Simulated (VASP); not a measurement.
# AlBW (P1) in VASP: single point with r2SCAN

Aim: the single point of AlBW with r2SCAN.

Program: VASP 6.6.1. These are calculated values, not measurements. Logs are shortened: lines on timing, memory, paths and dates and some standing lists are left out, and cuts for length are marked.

## (1) The cell of the first run

The typed cell holds 6 atoms: a = 3.269 Å, b = 7.312 Å, c = 3.169 Å, α = 89.54°, β = 90.68°, γ = 76.87°.

## (2) Single point, r2SCAN

Contents of POSCAR:

```
AlBW
1.0
    3.2691960000     -0.0059910000      0.0194350000
    1.6476090000     -7.1236370000     -0.0290360000
   -0.0188300000     -0.0172890000     -3.1684280000
W Al B
2 2 2
Direct
    0.8931740000      0.1888860000      0.7353460000
    0.0739950000      0.8179080000      0.2599990000
    0.3071180000      0.4035220000      0.2509340000
    0.6969630000      0.6050090000      0.7743530000
    0.4501680000      0.0716880000      0.2687500000
    0.5491050000      0.9309550000      0.7379760000
```

Contents of INCAR.step1:

```
PREC = Accurate
ENCUT = 550
ISMEAR = -1
SIGMA = 0.1
LREAL = F
LASPH = T
NELM = 120
NBANDS = 29
GGA = PE
ALGO = Normal
EDIFF = 1E-5
LWAVE = T
LCHARG = F
GGA_COMPAT = F
```

Contents of INCAR.step2:

```
PREC = Accurate
ENCUT = 550
EDIFF = 1E-6
ISMEAR = -1
SIGMA = 0.1
LREAL = F
LASPH = T
NELM = 120
ALGO = Normal
ISIF = 2
LWAVE = F
LCHARG = F
METAGGA = R2SCAN
LMIXTAU = T
NBANDS = 29
ISTART = 1
GGA_COMPAT = F
```

Contents of KPOINTS:

```
Automatic mesh
0
Gamma
  6 3 6
  0 0 0.5
```

Potentials or basis: VASP PAW PBE potentials, release 64 (W_sv, Al, B).

Started as:

```console
cat potpaw_PBE.64/W_sv/POTCAR potpaw_PBE.64/Al/POTCAR potpaw_PBE.64/B/POTCAR > POTCAR
cp INCAR.step1 INCAR
mpirun -np 1 vasp_std > vasp.out
cp INCAR.step2 INCAR
mpirun -np 1 vasp_std > vasp.out
```

OUTCAR:

```text
PREC = Accurate
   ENCUT = 550
   EDIFF = 1E-6
   ISMEAR = -1
   LREAL = F
   LASPH = T
   NELM = 120
   ISIF = 2
   METAGGA = R2SCAN
   ISTART = 1

 ion  position               nearest neighbor table
   1  0.893  0.189  0.735-   5 2.36   5 2.37   6 2.41   5 2.47   5 2.51   6 2.51   3 2.65   3 2.75
                             3 2.76   3 2.81   4 2.97   2 3.06   2 3.11
   2  0.074  0.818  0.260-   6 2.31   6 2.37   5 2.43   6 2.44   5 2.45   6 2.54   4 2.68   4 2.73
                             4 2.76   4 2.77   3 2.95   1 3.06   1 3.11
   3  0.307  0.404  0.251-   5 2.36   4 2.63   4 2.64   1 2.65   4 2.72   1 2.75   1 2.76   4 2.77
                             1 2.81   2 2.95
   4  0.697  0.605  0.774-   6 2.32   3 2.63   3 2.64   2 2.68   3 2.72   2 2.73   2 2.76   2 2.77
                             3 2.77   1 2.97
   5  0.450  0.072  0.269-   6 1.79   6 1.97   1 2.36   3 2.36   1 2.37   2 2.43   2 2.45   1 2.47
                             1 2.51
   6  0.549  0.931  0.738-   5 1.79   5 1.97   2 2.31   4 2.32   2 2.37   1 2.41   2 2.44   1 2.51
                             2 2.54

  LATTYP: Found a triclinic cell.
 ALAT       =     7.3001903001
 B/A-ratio  =     0.4478320597
 C/A-ratio  =     0.4340340445
 COS(alpha) =     0.0118772809
 COS(beta)  =     0.0132795785
 COS(gamma) =     0.2203778861

  Lattice vectors:

 A1 = (  -1.6215870000,  -7.1176460000,  -0.0484710000)
 A2 = (  -3.2691960000,   0.0059910000,  -0.0194350000)
 A3 = (  -0.0188300000,  -0.0172890000,  -3.1684280000)

Analysis of symmetry for initial positions (statically):
=====================================================================
 Subroutine PRICEL returns:
 Original cell was already a primitive cell.

 Routine SETGRP: Setting up the symmetry group for a
 triclinic supercell.

 Subroutine GETGRP returns: Found  1 space group operations
 (whereof  1 operations were pure point group operations)
 out of a pool of  2 trial point group operations.

The static configuration has the point symmetry C_1 .

Analysis of symmetry for dynamics (positions and initial velocities):
=====================================================================
 Subroutine PRICEL returns:
 Original cell was already a primitive cell.

 Routine SETGRP: Setting up the symmetry group for a
 triclinic supercell.

 Subroutine GETGRP returns: Found  1 space group operations
 (whereof  1 operations were pure point group operations)
 out of a pool of  2 trial point group operations.

The dynamic configuration has the point symmetry C_1 .

 Subroutine INISYM returns: Found  1 space group operations
[... 108 lines left out ...]
   NSW    =      0    number of steps for IOM
   IBRION =     -1    ionic relax: 0-MD 1-quasi-New 2-CG
   NFREE  =      0    steps in history (QN), initial steepest desc. (CG)
   ISIF   =      2    stress and relaxation
   ISYM   =      2    0-nonsym 1-usesym 2-fastsym
   POTIM  = 0.5000    time-step for ionic-motion
   TEBEG  =    0.0;   TEEND  =   0.0 temperature during run
   PSTRESS=    0.0 pullay stress
   NELECT =      40.0000    total number of electrons
   NUPDOWN=      -1.0000    fix difference up-down
   EMIN   =  10.00;   EMAX   =-10.00  energy-range for DOS
   EFERMI =   0.00;   METHOD = LEGACY
   ISMEAR =    -1;   SIGMA  =   0.10  broadening in eV -4-tet -1-fermi 0-gaus
   EFERMI_NEDOS =   21; number of points for ismear=-14 and -15
   IALGO  =     38    algorithm
   IMIX   =      4    mixing-type and parameters
     AMIX     =   0.40;   BMIX     =  1.00
     AMIX_MAG =   1.60;   BMIX_MAG =  1.00
  volume/ion in A,a.u.               =      12.29        82.95
  Fermi-wavevector in a.u.,A,eV,Ry     =   1.335068  2.522913 24.251119  1.782407
  Thomas-Fermi vector in A             =   2.463801
   LORBIT       =      0    0 simple, 1 ext, 2 COOP (PROOUT), +10 PAW based schemes
   METAGGA = R2SCAN    functional components
   LHFCALC =     F    Hartree Fock is set to
   AEXX    =    0.0000 exact exchange contribution
   IVDW    =     0    specifies the selected vdW correction
   LEPSILON=     F    determine dielectric tensor
   LRPA    =     F    only Hartree local field effects (RPA)
 non-spin polarized calculation
  energy-cutoff  :      550.00
  volume of cell :       73.75
 maximum number of plane-waves:      2180
 NGX is ok and might be reduce to    28
   NGX = 13   NGY = 27   NGZ = 13

 number of electron      40.0000000 magnetization

 Free energy of the ion-electron system (eV)
  ---------------------------------------------------
  ext. energy  EPLUGINS =         0.00000000
  ---------------------------------------------------
  free energy    TOTEN  =      -132.40278089 eV

  energy without entropy =     -132.36211516  energy(sigma->0) =     -132.38244803

 E-fermi :  10.1772     XC(G=0): -13.2885

 val. band max:       10.1075091723   @ k =  -0.0000   0.0000   0.2500
 cond. band min:      10.2166641616   @ k =  -0.1667   0.3333   0.2500
 fundamental gap:      0.1091549893
 Fermi energy:        10.1772239323

 k-point     1 :       0.0000    0.0000    0.0833
  band No.  band energies     occupation
      1     -66.1120      2.00000
      2     -66.0972      2.00000
      3     -29.7888      2.00000
      4     -29.7165      2.00000
      5     -29.6761      2.00000
      6     -29.6376      2.00000
[... 757 lines left out ...]
     28      14.8272      0.00000
     29      16.5939      0.00000

 [... further k-points ...]

------------------------ aborting loop because EDIFF is reached ----------------------------------------

  FORCE on cell =-STRESS in cart. coord.  units (eV):
  Direction    XX          YY          ZZ          XY          YZ          ZX
  --------------------------------------------------------------------------------------
  -------------------------------------------------------------------------------------
  Total       -6.4650001     -6.6149671     -5.8618851      0.2068306     -1.1582658     -0.6526512
  in kB     -140.4445672   -143.7024258   -127.3425991      4.4931521    -25.1619695    -14.1780844
  external PRESSURE =    -137.1631974 kB  Pullay stress =       0.0000000 kB

 VOLUME and BASIS-vectors are now :
 -----------------------------------------------------------------------------
  energy-cutoff  :      550.00
  volume of cell :       73.75
      direct lattice vectors                 reciprocal lattice vectors
     3.269196000 -0.005991000  0.019435000     0.306028441  0.070789575 -0.002205004
     1.647609000 -7.123637000 -0.029036000    -0.000261933 -0.140441443  0.000767896
    -0.018830000 -0.017289000 -3.168428000     0.001879566  0.001721249 -0.315634488

 POSITION                                       TOTAL-FORCE (eV/Angst)
 -----------------------------------------------------------------------------------
      3.21732     -1.36362     -2.31802         0.414694      1.140950     -0.993165
      1.58460     -5.83142     -0.84610         0.684185     -1.002868      0.417856
      1.66415     -2.88072     -0.80081        -0.386218      0.068022     -0.160821
      3.26075     -4.32743     -2.45750        -0.129156      0.119663      0.574687
      1.58474     -0.51802     -0.84485         0.000162      0.011246      1.100943
      3.31509     -6.64783     -2.35458        -0.583667     -0.337013     -0.939500
 -----------------------------------------------------------------------------------
    total drift:                               -0.000392      0.000220     -0.000061

  FREE ENERGIE OF THE ION-ELECTRON SYSTEM (eV)
  ---------------------------------------------------
  free  energy   TOTEN  =      -132.4027808891 eV

  energy  without entropy=     -132.3621151649  energy(sigma->0) =     -132.38244803
```

OUTCAR.step1:

```text
PREC = Accurate
   ENCUT = 550
   ISMEAR = -1
   LREAL = F
   LASPH = T
[... 1014 lines left out ...]
      1.66415     -2.88072     -0.80081        -0.377683      0.016208     -0.141769
      3.26075     -4.32743     -2.45750        -0.127139      0.163619      0.545121
      1.58474     -0.51802     -0.84485         0.006337      0.074109      1.069641
      3.31509     -6.64783     -2.35458        -0.599161     -0.388116     -0.907369
 -----------------------------------------------------------------------------------
    total drift:                               -0.001249      0.001194      0.000305

  FREE ENERGIE OF THE ION-ELECTRON SYSTEM (eV)
  ---------------------------------------------------
  free  energy   TOTEN  =       -48.2962250787 eV

  energy  without entropy=      -48.2549472893  energy(sigma->0) =      -48.27558618
```

OSZICAR.step1:

```text
N       E                     dE             d eps       ncg     rms          rms(c)
DAV:   1     0.371897993547E+03    0.37190E+03   -0.22653E+04  3212   0.148E+03
DAV:   2    -0.335947751135E+02   -0.40549E+03   -0.39470E+03  3333   0.424E+02
DAV:   3    -0.519209099461E+02   -0.18326E+02   -0.17926E+02  3948   0.846E+01
DAV:   4    -0.522572309352E+02   -0.33632E+00   -0.33486E+00  3930   0.109E+01
DAV:   5    -0.522613954992E+02   -0.41646E-02   -0.41640E-02  3794   0.141E+00    0.334E+01
DAV:   6    -0.484656160073E+02    0.37958E+01   -0.17818E+01  3694   0.233E+01    0.842E+00
DAV:   7    -0.483495569850E+02    0.11606E+00   -0.11846E+00  3630   0.596E+00    0.519E+00
DAV:   8    -0.483123043365E+02    0.37253E-01   -0.27590E-01  3728   0.348E+00    0.133E+00
DAV:   9    -0.482995400502E+02    0.12764E-01   -0.16235E-01  3842   0.232E+00    0.376E-01
DAV:  10    -0.482963200036E+02    0.32200E-02   -0.19182E-02  3863   0.952E-01    0.198E-01
DAV:  11    -0.482962401777E+02    0.79826E-04   -0.12015E-03  3695   0.261E-01    0.778E-02
DAV:  12    -0.482962307604E+02    0.94172E-05   -0.10267E-04  3560   0.807E-02    0.308E-02
DAV:  13    -0.482962250787E+02    0.56818E-05   -0.39119E-05  3114   0.518E-02
   1 F= -.48296225E+02 E0= -.48275586E+02  d E =-.412778E-01
```

Run time: 9.6 min. Hardware: 1 thread of Intel Xeon 8259CL, shared host; peak memory 0.27 GiB.

Results:

- Free energy: -132.4028 eV
- Pressure: -13.7 GPa
- Largest force: 1.568 eV/Å
- Band gap on the k mesh: zero (bands 20 and 21 overlap by 0.29 eV)

Forces in eV/Å, atoms in the order of the input:
```
W    0.415  1.141 -0.993
W    0.684 -1.003  0.418
Al  -0.386  0.068 -0.161
Al  -0.129  0.120  0.575
B    0.000  0.011  1.101
B   -0.584 -0.337 -0.940
```

Levels at points of the mesh, in eV from the Fermi level:
```tsv
k point	band 18	band 19	band 20	band 21	band 22	band 23
(0.00, 0.00, 0.08)	-0.82	-0.08	0.20	0.44	0.80	2.51
```

Caveat: the cell stands under tension; the PAW data sets were made with another functional, which shifts forces and pressure a little; spin-orbit coupling is left out, which moves the levels of the heavy elements.

The gap in the log of VASP goes by the Fermi energy; the results here count the filled bands.